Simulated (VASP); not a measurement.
VASP runs on CeO (space group Fm-3m) share one base input (LDA (Ceperley-Alder, Perdew-Zunger), plane waves, VASP's LDA PAW potentials (set 64)) and change the settings named in each case.

**KPOINTS**
```
K-points
0
Gamma
 15 15 15
0 0 0
```

### INCAR
```
! general
SYSTEM   =  CeO
PREC     =  Accurate
ENCUT    =  400
LREAL    =  F
LASPH    =  T

! electronic loop
EDIFF    =  1E-6
NELM     =  100
ALGO     =  Normal
LMAXMIX  =  6

! smearing
ISMEAR   =  0
SIGMA    =  0.1

! ions
ISIF     =  2

! output
LWAVE    =  F
LCHARG   =  F
```

POSCAR:
```
CeO
3.511690
  0.0000000000   0.7071068346   0.7071068346
  0.7071068346   0.0000000000   0.7071068346
  0.7071068346   0.7071068346   0.0000000000
Ce O
1 1
Cartesian
  0.0000000000   0.0000000000   0.0000000000
  0.7071068346   0.7071068346   0.7071068346
```

POTCAR, in this order: Ce O (LDA.64 set). Program: vasp_std.

```json
[
 {"change": "base run", "E(σ→0) (eV/atom)": "-9.2959", "pressure (GPa)": "-10.98", "−TS (eV)": "-0.0126"},
 {"change": "GGA = PS, POTCAR Ce O (PBE.64 set)", "E(σ→0) (eV/atom)": "-8.8601", "pressure (GPa)": "-8.40", "−TS (eV)": "-0.0115"},
 {"change": "GGA_COMPAT = .FALSE., LNONCOLLINEAR = .TRUE., LSORBIT = .TRUE., MAGMOM = 0.0 0.0 0.0 0.0 0.0 0.0, program vasp_ncl", "E(σ→0) (eV/atom)": "-9.4771", "pressure (GPa)": "-10.91", "−TS (eV)": "-0.0137"},
 {"change": "KPOINTS 5×5×5 Γ-centred mesh", "E(σ→0) (eV/atom)": "-9.2891", "pressure (GPa)": "-10.76", "−TS (eV)": "-0.0259"},
 {"change": "LDAU = .TRUE., LDAUJ = 0 0, LDAUL = 3 -1, LDAUTYPE = 2, LDAUU = 7.0 0", "E(σ→0) (eV/atom)": "-7.8288", "pressure (GPa)": "-3.94", "−TS (eV)": "-0.0045"}
]
```
 Energies of different potentials or functionals have different zeros.  At this cut-off the pressure may carry a Pulay error.

The structure comes from a computed database's CeO entry (Fm-3m); how it stands against other phases isn't given here. The cell was not relaxed at this level. The run is not spin-polarised, so no magnetic state was tried.
